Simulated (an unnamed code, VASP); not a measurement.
# GaAsH4 (GaAs wire along [110], 2 atoms a period, H-terminated): VASP beside the unnamed code

Wanted: the spread between two codes on one cell, functional and k mesh. Of the first pair: The structure shown is the start of the unnamed-code relaxation below; VASP solves that cell, so the two are compared at the walk's first step.

Calculated with the unnamed code; plane waves, with VASP 6.6.1 beside it; PBE.

### Step 1. The structure

The cell holds 6 atoms: 4 H, 1 Ga and 1 As. Its edges and angles: a = 10.045 Å, b = 9.380 Å, c = 4.066 Å, α = 90.0°, β = 90.0°, γ = 90.0°. Vacuum lies along a and b. The structure's axis is c.

### Step 2. The unnamed code: relaxation, PBE

The unnamed code runs on its default PAW (the set named soft_2) files.

The two programs are compared at the cell with which this relaxation starts, whose forces are those of its first step.

Contents of input.yaml:

```yaml
crystal:
  lattice:
    - [10.045, 0.0, 0.0]
    - [0.0, 9.38, 0.0]
    - [0.0, 0.0, 4.0658639918]
  atoms:
    - { symbol: H, position: [0.338476854, 0.362473348, 0.0] }
    - { symbol: Ga, position: [0.42928954, 0.500006887, 0.0] }
    - { symbol: As, position: [0.572395563, 0.500006887, 0.5] }
    - { symbol: H, position: [0.661483956, 0.365084744, 0.5] }
    - { symbol: H, position: [0.661483956, 0.63492903, 0.5] }
    - { symbol: H, position: [0.338476854, 0.637540426, 0.0] }
kpoints:
  mp_grid: { grid: [1, 1, 20] }
scf:
  occupations: { method: fermi_dirac, width: 0.05 }
hamiltonian:
  xc: pbe
relax:
  cell: { fix: [a, b, alpha, beta, gamma] }
  max_steps: 60
```

On the command line:

```console
$ dft run input.yaml --threads 4 --pin off --max-ram 16384MiB --backend cpu --events-out ev --progress --plain --runs-dir out
```

Numbers of over 12 decimals in the logs are rounded to 6 here.

Output:

```text
Engine: dft, aarch64-unknown-linux-gnu
Pseudopotentials: kind: paw
Pseudopotential: H, paw, valence charge 1, recommended cutoff 420 eV (normal), H.paw
Pseudopotential: Ga, paw, valence charge 13, recommended cutoff 420 eV (normal), Ga.paw
Pseudopotential: As, paw, valence charge 15, recommended cutoff 420 eV (normal), As.paw
Functional definition: PBE
  parameter kappa = 0.804
  parameter beta = 0.066725
  exchange = pbe_x(kappa = kappa, mu = beta*pi^2/3)
  correlation = pbe_c(beta = beta)
Crystal: 6 atoms, lattice volume = 383.094 Å³
Basis set: ecut = 420 eV, 7479 PW (Γ), exchange–correlation on 144×128×60 points (8 copies of the dense FFT grid, shifted against one another)
Bands: 22, of which v1, the nominal top of the filled ones, is band 16 counted from 1 (15 counted from 0)
Symmetry: 4 space group operations
Space group: Pmm2 (ITA 25), of the structure as read, at distance tolerance 7.3e-5 Å
k-points: 11 of 20
Non-local potential: H, projectors of the file, l = 0: 2, l = 1: 1
Non-local potential: Ga, projectors of the file, l = 0: 2, l = 1: 2, l = 2: 3, l = 3: 1
Non-local potential: As, projectors of the file, l = 0: 2, l = 1: 2, l = 2: 3, l = 3: 1
PAW form: soft (Blöchl's): semilocal exchange-correlation on the pseudo side does not see the compensation charge
PAW one-centre angular grid: H, 110 points (default); XC on 64 Gauss nodes
PAW one-centre angular grid: Ga, 590 points (default); XC on 64 Gauss nodes
PAW one-centre angular grid: As, 590 points (default); XC on 64 Gauss nodes
Initial density: superposition of atomic densities (neutral atoms: chi_scale 0, normalization atom), corrected by the library's trained network
Initial wavefunctions: pseudopotential atomic-orbital guess
Functional: x = pbe(κ = 0.804, μ = 0.219515), c = pbe(β = 0.066725)
SCF iter   1: F=—  HF=-8701.940883 eV  |F-HF|=—  |Δ(HF+E_count)|=         —  Δρ=2.23e-3  dr2=6.65e-2  ethr=1.77e-3  ⟨swp⟩=6.8  Hψ=1327  notcnv=0
preconditioner: auto → Resta (q_TF=auto, 1.804 Å⁻¹)  ε∞=1.4  [insulator: Δε(μ)=3.488 eV  Ē_g=13.554 eV  σ=0.050 eV  W_gap=1.00  n_scr=38 (ndim 8)  ℏωp=8.9 eV  f_vac=0.717  D(μ)=0.00/eV (n_scr^D=0)  ε∞_Penn≈1.4  vacuum switching on, ρ_ref=1.3e-2 e/Å³]
SCF iter   2: F=—  HF=-8701.923374 eV  |F-HF|=—  |Δ(HF+E_count)|=   1.75e-2  Δρ=8.20e-4  dr2=4.42e-3  ethr=2.08e-4  ⟨swp⟩=3.5  Hψ=509  notcnv=0  defer=13
SCF iter   3: F=—  HF=-8701.923911 eV  |F-HF|=—  |Δ(HF+E_count)|=   5.37e-4  Δρ=3.77e-4  dr2=8.16e-4  ethr=1.38e-5  ⟨swp⟩=2.0  Hψ=403  notcnv=0  defer=13
SCF iter   4: F=—  HF=-8701.924640 eV  |F-HF|=—  |Δ(HF+E_count)|=   7.29e-4  Δρ=1.83e-4  dr2=2.01e-4  ethr=2.55e-6  ⟨swp⟩=2.0  Hψ=387  notcnv=0  defer=13
SCF iter   5: F=—  HF=-8701.924808 eV  |F-HF|=—  |Δ(HF+E_count)|=   1.68e-4  Δρ=3.95e-5  dr2=9.52e-6  ethr=6.29e-7  ⟨swp⟩=2.0  Hψ=392  notcnv=0  defer=13
SCF iter   6: F=—  HF=-8701.924876 eV  |F-HF|=—  |Δ(HF+E_count)|=   6.77e-5  Δρ=9.13e-6  dr2=3.98e-7  ethr=2.98e-8  ⟨swp⟩=2.6  Hψ=382  notcnv=0  defer=13
SCF iter   7: F=-8701.924877 eV  HF=-8701.924876 eV  |F-HF|=6.96e-8  |Δ(HF+E_count)|=   3.30e-7  Δρ=3.06e-6  dr2=2.63e-8  ethr=3.13e-10  ⟨swp⟩=4.9  Hψ=829  notcnv=0
SCF 1 converged in 7 iterations: F = -8701.924877 eV  dr2 = 2.63e-8
  greatest PAW one-centre occupation: 0.999 electrons in one spin orbital (limit 2), on the As atom at site 2 (counted from 0), in its partial waves of l = 2
relax step   1: F+E_penalty+E_count = -8701.92487654 eV  Δ(F+E_penalty+E_count) = +0.000e0 eV  max|allowed force component| = 7.547e-1 eV/Å  Δτ_max = 0.0000 Å  P = -0.322 GPa  Ω = 383.094 Å³  fix = [a, b, alpha, beta, gamma]  reactions: a -0.384, b -0.683 GPa  (7 SCF iters, dr2 threshold 1.00e-7 eV, accepted)
[...]
relax step   4: F+E_penalty+E_count = -8702.11018737 eV  Δ(F+E_penalty+E_count) = -2.600e-3 eV  max|allowed force component| = 2.908e-2 eV/Å  Δτ_max = 0.0091 Å  P = +0.035 GPa  Ω = 389.087 Å³  energy of the carried Pulay correction = -8.744e-4 eV  fix = [a, b, alpha, beta, gamma]  reactions: a -0.006, b +0.016 GPa  (5 SCF iters, dr2 threshold 6.00e-7 eV, accepted)
[...]
relax step   5: F+E_penalty+E_count = -8702.11062724 eV  Δ(F+E_penalty+E_count) = -4.399e-4 eV  max|allowed force component| = 1.909e-2 eV/Å  Δτ_max = 0.0060 Å  P = +0.005 GPa  Ω = 390.752 Å³  energy of the carried Pulay correction = -1.115e-3 eV  fix = [a, b, alpha, beta, gamma]  reactions: a -0.018, b -0.005 GPa  (5 SCF iters, dr2 threshold 5.29e-8 eV, accepted)
[...]
relax step   6: F+E_penalty+E_count = -8702.11064453 eV  Δ(F+E_penalty+E_count) = -1.729e-5 eV  max|allowed force component| = 8.420e-3 eV/Å  Δτ_max = 0.0022 Å  P = +0.005 GPa  Ω = 391.501 Å³  energy of the carried Pulay correction = -1.223e-3 eV  fix = [a, b, alpha, beta, gamma]  reactions: a -0.009, b +0.007 GPa  (4 SCF iters, dr2 threshold 2.28e-8 eV, accepted)
[...]
relax step   7: F+E_penalty+E_count = -8702.11208296 eV  Δ(F+E_penalty+E_count) = -1.438e-3 eV  max|allowed force component| = 8.849e-3 eV/Å  Δτ_max = 0.0000 Å  P = +0.008 GPa  Ω = 391.501 Å³  fix = [a, b, alpha, beta, gamma]  reactions: a -0.007, b +0.007 GPa  stress off target by 2.49e-2 GPa on what of the cell is left free  SCF on the basis re-selected at this cell (its energy is not comparable with the rows above)  (7 SCF iters)
basis re-selected at this cell: Δ(F+E_penalty+E_count) = -1.438e-3 eV, ΔP = +0.003 GPa vs the last step (what re-selecting the basis moved, of the pressure what is left beyond the Pulay correction that the steps carried, after the strain that the cell walked since its last selection, with what the two solves' SCF thresholds leave and, on support functions, any second-order correction that the steps lacked; it is no m [...]
SCF converged after 7 iterations
Free energy (F): -8702.112083 eV
Harris-Foulkes:  -8702.112083 eV  (|F-HF|=3.27e-9)
Internal energy: -8702.112083 eV  (E = F + TS)
E sigma→0 (E₀):  -8702.112083 eV
Fermi energy:    -2.559459 eV
--- Per-component energies (eV) ---
  E_band       = -655.945056
  E_kinetic    = 269.694413
  E_local      = -9464.192626  (includes V_loc(G=0)·N_el)
  E_nonlocal   = -239.953061
  E_hartree    = 4570.250867
  E_xc         = -182.077884
  E_vxc        = -180.603225  (∫ρ·V_xc dr)
  E_paw        = -3825.968621  (= ΣΔE_a)
  E_vpaw       = -181.387396  (= ΣTr[D̂ρ^β])
  E_aug_tail   = -0.004816  (compensation charges beyond the density's cutoff)
  E_ewald      = 170.139647
  E_smearing   = -0.000000  (= −TS)
  E_closure    = -0.000000  (closes the sum)
  Σ components = -8702.112083   (vs F -8702.112083, Δ=0.00e0)
--- Forces (eV/Å), atoms counted from 1 ---
  atom   1  H     -0.00000436     0.00086524     0.00000000
  atom   2  Ga    -0.00747711     0.00000000     0.00000000
  atom   3  As     0.00884897    -0.00000000    -0.00000000
  atom   4  H     -0.00068090     0.00333314     0.00000000
  atom   5  H     -0.00068090    -0.00333314    -0.00000000
  atom   6  H     -0.00000436    -0.00086524    -0.00000000
  max |Σ_I F_I| component: 1.33e-6 eV/Å
--- Stress (GPa, compression-positive) ---
       -0.006916       0.000000      -0.000000
        0.000000       0.007379      -0.000000
       -0.000000      -0.000000       0.024853
  P = ⅓ Tr σ = 0.0084 GPa (0.084 kbar)
--- Relaxed structure (6 steps of the walk, 6 accepted, 1 SCFs on fresh bases) ---
  F+E_penalty+E_count = -8702.11208296 eV   max|allowed force component| = 8.849e-3 eV/Å   (the final SCF, on the basis selected at the relaxed cell)
  cell:  # Å, volume = 391.5012 Å³
    - [10.045, 0, 0]
    - [0, 9.38, 0]
    - [0, 0, 4.155088]
  atoms:
    - { symbol: H, position: [0.349582, 0.352450, -1.5229994851586022e-18] }
    - { symbol: Ga, position: [0.421202, 0.500006887, 1.1091835793843257e-18] }
    - { symbol: As, position: [0.560742, 0.500006887, 0.5] }
    - { symbol: H, position: [0.660250, 0.378416, 0.5] }
    - { symbol: H, position: [0.660250, 0.621597, 0.5] }
    - { symbol: H, position: [0.349582, 0.647564, -1.5229994851585972e-18] }
```

It took 15 s on 4 threads of Arm Neoverse V1, shared host; peak memory 0.63 GiB.

The column dr2 measures how far the density is from self-consistency, as an energy; F and HF (Harris–Foulkes) agree once it is small.

### Step 3. VASP: single point, PBE, start cell, pair 1

The same cell, functional, mesh and smearing now go to VASP, with its own data sets.

Lines of VASP's logs that name or quote its potential files are left out.

Contents of INCAR:

```
SYSTEM = GaAsH4
PREC = Accurate
ENCUT = 400
EDIFF = 1E-06
NELM = 120
ISMEAR = -1
SIGMA = 0.05
LREAL = .FALSE.
ALGO = Normal
GGA = PE
NBANDS = 17
LORBIT = 11
LWAVE = .FALSE.
LCHARG = .FALSE.
ISIF = 2
LASPH = .TRUE.
GGA_COMPAT = .FALSE.
EFERMI = MIDGAP
KPAR = 2
```

Contents of POSCAR:

```
GaAsH4
1.0
   10.0450000000      0.0000000000      0.0000000000
    0.0000000000      9.3800000000      0.0000000000
    0.0000000000      0.0000000000      4.0658640000
H Ga As
4 1 1
Direct
    0.3384768542      0.3624733475      0.0000000000
    0.6614839223      0.3650847548      0.5000000000
    0.6614839223      0.6349289979      0.5000000000
    0.3384768542      0.6375404051      0.0000000000
    0.4292894973      0.5000069296      0.0000000000
    0.5723955202      0.5000069296      0.5000000000
```

Contents of KPOINTS:

```
Automatic mesh
0
Gamma
1 1 20
0 0 0
```

The projector-augmented-wave data sets are H, Ga_d and As (PBE family, release 64).

On the command line:

```console
$ mpirun -np 2 vasp_std
```

Output:

```text
[banner, memory and clock lines left out]
running    2 mpi-ranks, on    1 nodes
 distrk:  each k-point on    1 cores,    2 groups
 distr:  one band on    1 cores,    1 groups

 POSCAR found type information on POSCAR H GaAs
 POSCAR found :  3 types and       6 ions
 LDA part: xc-table for (Slater+PW92), standard interpolation
 POSCAR, INCAR and KPOINTS ok, starting setup
 FFT: planning ... GRIDC
 FFT: planning ... GRID_SOFT
 FFT: planning ... GRID
 WAVECAR not read
 entering main loop
       N       E                     dE             d eps       ncg     rms          rms(c)
DAV:   1     0.803869470470E+02    0.80387E+02   -0.76343E+03   462   0.777E+02
DAV:   2    -0.129794351706E+02   -0.93366E+02   -0.92046E+02   448   0.175E+02
DAV:   3    -0.213983358680E+02   -0.84189E+01   -0.84049E+01   520   0.577E+01
DAV:   4    -0.215936196916E+02   -0.19528E+00   -0.19523E+00   505   0.104E+01
DAV:   5    -0.215967284960E+02   -0.31088E-02   -0.31081E-02   530   0.105E+00    0.628E+00
DAV:   6    -0.207598558180E+02    0.83687E+00   -0.65772E-01   535   0.701E+00    0.342E+00
DAV:   7    -0.203741994529E+02    0.38566E+00   -0.13215E+00   437   0.596E+00    0.703E-01
DAV:   8    -0.203687339829E+02    0.54655E-02   -0.17009E-01   491   0.351E+00    0.339E-01
DAV:   9    -0.203600753545E+02    0.86586E-02   -0.18916E-02   490   0.964E-01    0.145E-01
DAV:  10    -0.203607810070E+02   -0.70565E-03   -0.21605E-03   402   0.317E-01    0.786E-02
DAV:  11    -0.203624651675E+02   -0.16842E-02   -0.27989E-03   428   0.246E-01    0.559E-02
DAV:  12    -0.203648776116E+02   -0.24124E-02   -0.61686E-04   478   0.144E-01    0.310E-02
DAV:  13    -0.203659741608E+02   -0.10965E-02   -0.29273E-04   466   0.114E-01    0.137E-02
DAV:  14    -0.203667344780E+02   -0.76032E-03   -0.85107E-05   468   0.545E-02    0.627E-03
DAV:  15    -0.203670544473E+02   -0.31997E-03   -0.46578E-05   466   0.353E-02    0.505E-03
DAV:  16    -0.203672575392E+02   -0.20309E-03   -0.41347E-05   457   0.218E-02    0.192E-03
DAV:  17    -0.203672732676E+02   -0.15728E-04   -0.22479E-06   403   0.610E-03    0.130E-03
DAV:  18    -0.203672859974E+02   -0.12730E-04   -0.21855E-06   364   0.523E-03    0.380E-04
DAV:  19    -0.203672867480E+02   -0.75069E-06   -0.10701E-07   420   0.242E-03
   1 F= -.20367287E+02 E0= -.20367287E+02  d E =-.167920E-15
```

OUTCAR, selected parts (step 3):

```text
ion  position               nearest neighbor table
   1  0.338  0.362  0.000-   5 1.58
   2  0.661  0.365  0.500-   6 1.55
   3  0.661  0.635  0.500-   6 1.55
   4  0.338  0.638  0.000-   5 1.58
   5  0.429  0.500  0.000-   4 1.58   1 1.58   6 2.49   6 2.49
   6  0.572  0.500  0.500-   3 1.55   2 1.55   5 2.49   5 2.49

  LATTYP: Found a simple orthorhombic cell.
 ALAT       =     4.0658640000
 B/A-ratio  =     2.3070127284
 C/A-ratio  =     2.4705696010

 Subroutine GETGRP returns: Found  4 space group operations
 (whereof  2 operations were pure point group operations)

The static configuration has the point symmetry C_1h.
 The point group associated with its full space group is C_2v.

 Found     11 irreducible k-points:

   k-points           NKPTS =     11   k-points in BZ     NKDIM =     11   number of bands    NBANDS=     17

   dimension x,y,z NGX =    70 NGY =   64 NGZ =   28
   dimension x,y,z NGXF=   140 NGYF=  128 NGZF=   56

   ENCUT  =  400.0 eV  29.40 Ry    5.42 a.u.  16.38 15.30  6.63*2*pi/ulx,y,z

   NELECT =      22.0000    total number of electrons

 k-points in reciprocal lattice and weights: Automatic mesh
   0.00000000  0.00000000  0.00000000       0.050
   0.00000000  0.00000000  0.05000000       0.100
   0.00000000  0.00000000  0.10000000       0.100
   0.00000000  0.00000000  0.15000000       0.100
   0.00000000  0.00000000  0.20000000       0.100
   0.00000000  0.00000000  0.25000000       0.100
   0.00000000  0.00000000  0.30000000       0.100
   0.00000000  0.00000000  0.35000000       0.100
   0.00000000  0.00000000  0.40000000       0.100
   0.00000000  0.00000000  0.45000000       0.100
   0.00000000  0.00000000  0.50000000       0.050

 average (electrostatic) potential at core
       1 -38.7950       2 -41.4008       3 -41.4008       4 -38.7950       5 -73.1054
       6 -58.4038

 E-fermi :  -3.0416

 k-point     1 :       0.0000    0.0000    0.0000
  band No.  band energies     occupation
    ...
      7      -9.9528      2.00000
      8      -9.1007      2.00000
      9      -6.1590      2.00000
     10      -5.6959      2.00000
     11      -4.8103      2.00000
     12      -1.2729      0.00000
     13      -0.5084      0.00000
     14       0.2224      0.00000
     15       0.7583      0.00000
     16       0.9099      0.00000
    ...

 k-point     2 :       0.0000    0.0000    0.0500
  band No.  band energies     occupation
    ...
      7      -9.9510      2.00000
      8      -9.0952      2.00000
      9      -6.1773      2.00000
     10      -5.6917      2.00000
     11      -4.9158      2.00000
     12      -1.1228      0.00000
     13      -0.4891      0.00000
     14       0.2320      0.00000
     15       0.7593      0.00000
     16       0.9275      0.00000
    ...

 k-point     3 :       0.0000    0.0000    0.1000
  band No.  band energies     occupation
    ...
      7      -9.9468      2.00000
      8      -9.0791      2.00000
      9      -6.2396      2.00000
     10      -5.6797      2.00000
     11      -5.1672      2.00000
     12      -0.7850      0.00000
     13      -0.3872      0.00000
     14       0.2598      0.00000
     15       0.7544      0.00000
     16       0.9846      0.00000
    ...

  Total       -1.0948554     -1.7679194      0.0055205      0.0000000      0.0000000      0.0000000
  in kB       -4.5789059     -7.3937951      0.0230880      0.0000000      0.0000000      0.0000000
  external PRESSURE =      -3.9832043 kB  Pullay stress =       0.0000000 kB

  energy-cutoff  :      400.00
  volume of cell :      383.09
      direct lattice vectors                 reciprocal lattice vectors
    10.045000000  0.000000000  0.000000000     0.099552016  0.000000000  0.000000000
     0.000000000  9.380000000  0.000000000     0.000000000  0.106609808  0.000000000
     0.000000000  0.000000000  4.065864000     0.000000000  0.000000000  0.245950184

 POSITION                                       TOTAL-FORCE (eV/Angst)
 -----------------------------------------------------------------------------------
      3.40000      3.40000      0.00000         0.415118     -0.080819      0.000000
      6.64461      3.42450      2.03293         0.082064      0.695153      0.000000
      6.64461      5.95563      2.03293         0.082064     -0.695153      0.000000
      3.40000      5.98013      0.00000         0.415118      0.080819      0.000000
      4.31221      4.69006      0.00000        -0.710058     -0.000000      0.000000
      5.74971      4.69006      2.03293        -0.284306     -0.000000      0.000000
 -----------------------------------------------------------------------------------
    total drift:                               -0.001221      0.000069      0.000006

  FREE ENERGIE OF THE ION-ELECTRON SYSTEM (eV)
  ---------------------------------------------------
  free  energy   TOTEN  =       -20.3672867480 eV

  energy  without entropy=      -20.3672867480  energy(sigma->0) =      -20.36728675

 total charge
# of ion       s       p       d       tot
------------------------------------------
    1        0.531   0.009   0.000   0.540
    2        0.520   0.015   0.000   0.535
    3        0.520   0.015   0.000   0.535
    4        0.531   0.009   0.000   0.540
    5        0.870   0.907   9.989  11.766
    6        1.184   1.619   0.053   2.856
--------------------------------------------------
tot          4.157   2.574  10.042  16.772

[... 3 further parts left out ...]
```

(Continued in part 2 of 2.)

[Lines on the potential files, build, host, timing and source positions are cut from VASP's logs without a mark.]

[Logs are printed without paths, hosts, clocks, repeated set-up lines and the standing remarks that a program may print on its own settings, such as how far it seeks lower states.]

[Hosts, paths, dates, database ids (printed as entryN), source tags and the programs' standing remarks are cut or masked in the printed files.]

[VASP runs that did not converge can be left out without a line of their own.]
